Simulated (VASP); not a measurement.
Energy against volume of NbN (rock salt). These are SCAN meta-GGA, VASP's PBE PAW potentials (set 64) (plane waves; VASP) values and carry that method's errors. Numerical set-up: 520 eV cut-off, 14×14×14 Γ-centred mesh, first-order Methfessel-Paxton smearing of 0.10 eV, potentials Nb_sv N.

```csv
V (Å³/atom),E (eV/atom)
10.343,-22.37690
10.663,-22.38810
10.983,-22.37960
11.303,-22.35431
```

**Question.** Fit these four points and predict the energy of the run at 10.023 Å³/atom.

**Answer.** A cubic in V^(−2/3), the third-order Birch-Murnaghan form, passes through the four points with V0 = 10.68 Å³/atom and B0 = 326 GPa, and gives -22.3426 eV/atom there. The run gave -22.3425 eV/atom, +0.0 meV/atom from the fit; all five points give B0 = 326 GPa.

The compound is NbN in the rock salt structure, the cubic δ form, which competes with hexagonal ones. It was relaxed first.
